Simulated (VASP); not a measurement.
Output of a VASP run:

### OSZICAR
```
       N       E                     dE             d eps       ncg     rms          rms(c)
DAV:   1     0.232137390720E+03    0.23214E+03   -0.12189E+04   864   0.143E+03
DAV:   2     0.166673999585E+02   -0.21547E+03   -0.21058E+03   914   0.349E+02
DAV:   3    -0.570422329341E+01   -0.22372E+02   -0.21552E+02  1170   0.113E+02
DAV:   4    -0.658498701415E+01   -0.88076E+00   -0.87913E+00  1186   0.228E+01
DAV:   5    -0.660295407801E+01   -0.17967E-01   -0.17964E-01  1082   0.306E+00    0.877E+00
DAV:   6    -0.652959107872E+01    0.73363E-01   -0.17956E-01  1276   0.350E+00    0.549E+00
DAV:   7    -0.652590198466E+01    0.36891E-02   -0.11946E-01   944   0.211E+00    0.487E-01
DAV:   8    -0.652419154110E+01    0.17104E-02   -0.14860E-02   972   0.107E+00    0.392E-01
DAV:   9    -0.652430788030E+01   -0.11634E-03   -0.14816E-03   932   0.260E-01    0.133E-01
DAV:  10    -0.652435463147E+01   -0.46751E-04   -0.14191E-04  1092   0.107E-01    0.573E-02
DAV:  11    -0.652436769678E+01   -0.13065E-04   -0.36900E-05   936   0.468E-02    0.108E-02
DAV:  12    -0.652436932726E+01   -0.16305E-05   -0.34908E-06  1024   0.173E-02    0.481E-03
DAV:  13    -0.652436934172E+01   -0.14463E-07   -0.94661E-07   894   0.117E-02
   1 F= 0.39161379E+01 E0= 0.39165644E+01  d E =0.391614E+01
```

File OUTCAR:
```
------------------------ aborting loop because EDIFF is reached ----------------------------------------
  FORCE on cell =-STRESS in cart. coord.  units (eV):
  Direction    XX          YY          ZZ          XY          YZ          ZX
  --------------------------------------------------------------------------------------
  Total       10.4328907     10.4328994     10.4558407      0.0000000      0.0000000      0.0000000
  in kB      199.8540972    199.8542637    200.2937316      0.0000000      0.0000000      0.0000000
  external PRESSURE =       0.0006975 kB  Pullay stress =     200.0000000 kB
  volume of cell :       83.64
      direct lattice vectors                 reciprocal lattice vectors
     1.897028742 -3.285751532  0.000000000     0.263570071 -0.152172188  0.000000000
     1.897028742  3.285751532  0.000000000     0.263570071  0.152172188  0.000000000
     0.000000000  0.000000000  6.709089087     0.000000000  0.000000000  0.149051531
  FREE ENERGIE OF THE ION-ELECTRON SYSTEM (eV)
  ---------------------------------------------------
  free  energy   TOTEN  =        -6.5243693417 eV

  energy  without entropy=       -6.5235162397  energy(sigma->0) =       -6.52394279
  enthalpy is  TOTEN    =         3.9161378687 eV   P V=       10.4405072104

 reached required accuracy - stopping structural energy minimisation
```
(Selected blocks of OUTCAR.)

POSCAR:
```
PbI2
1
    1.8970287416    -3.2857515323     0.0000000000
    1.8970287416     3.2857515323    -0.0000000000
   -0.0000000000     0.0000000000     6.7090890874
Pb I
1 2
Direct
  0.0000000000   0.0000000000   0.0000000000
  0.3333330000   0.6666670000   0.3112877245
  0.6666670000   0.3333330000   0.6887122755
```

Write an INCAR and KPOINTS that could have produced this output.

Several could match; the one computed here: the input of the run itself, PBE GGA, plane waves, VASP's PBE PAW potentials (set 64).

KPOINTS:
```
Automatic mesh
0
gamma
  6 6 4
0 0 0
```

**INCAR**
```
# general
SYSTEM   =  PbI2
PREC     =  Accurate
ENCUT    =  480
LREAL    =  .FALSE.
LASPH    =  .TRUE.

# electronic loop
EDIFF    =  1E-7
NELM     =  100
ALGO     =  Normal
LMAXMIX  =  4

# smearing
ISMEAR   =  0
SIGMA    =  0.05

# functional
GGA      =  PE

# ions
IBRION   =  2
NSW      =  40
ISIF     =  3
EDIFFG   =  -0.01
PSTRESS  =  200

# output
LWAVE    =  .FALSE.
LCHARG   =  .FALSE.
```

POTCAR, in this order: Pb_d I (PBE.64 set). Program: vasp_std.

Without a dispersion term in the relaxation, distances and binding between the weakly bound layers, chains or molecules are unreliable, and so is what depends on them.

The compound is PbI2 in the 1T layered structure. It was relaxed first under an external pressure of 20 GPa. The k-mesh is coarse (spacing up to 0.32 per Å, 2π included), so the numbers may not be converged in it.
